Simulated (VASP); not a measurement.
```xyz
1
Lattice="0.0000 3.0731 3.1201 3.0870 0.0000 3.1201 3.0870 3.0731 0.0000" Properties=species:S:1:pos:R:3 pbc="T T T"
Sr     0.0000     0.0000     0.0000
```

The base run (VASP): PBE GGA, plane waves, VASP's PBE PAW potentials (set 64). Settings: 400 eV cut-off, 9×9×9 Γ-centred mesh, first-order Methfessel-Paxton smearing of 0.10 eV, potentials Sr_sv.

One setting is varied; ΔE counts from the base run. The base run took about 20 core-seconds. The timings are rough (shared machines, no repeats); factors under 2 mean little.

| setting | cost over the base run | electronic steps | ΔE (meV/atom) |
|---|---|---|---|
| EDIFF = 1E-2 | within a factor of 2 | 6 | 1.4 |
| EDIFF = 1E-3 | within a factor of 2 | 8 | 0.0 |
| EDIFF = 1E-4 | within a factor of 2 | 9 | 0.0 |
| EDIFF = 1E-5 | within a factor of 2 | 11 | 0.0 |
| base run | reference | 11 | 0.0 |
| EDIFF = 1E-8 | within a factor of 2 | 15 | 0.0 |

Left out are runs that failed, have no time on record or changed the cell.

The compound is Sr in the fcc structure. The cell was not relaxed at this level, it is distorted from the ideal structure.
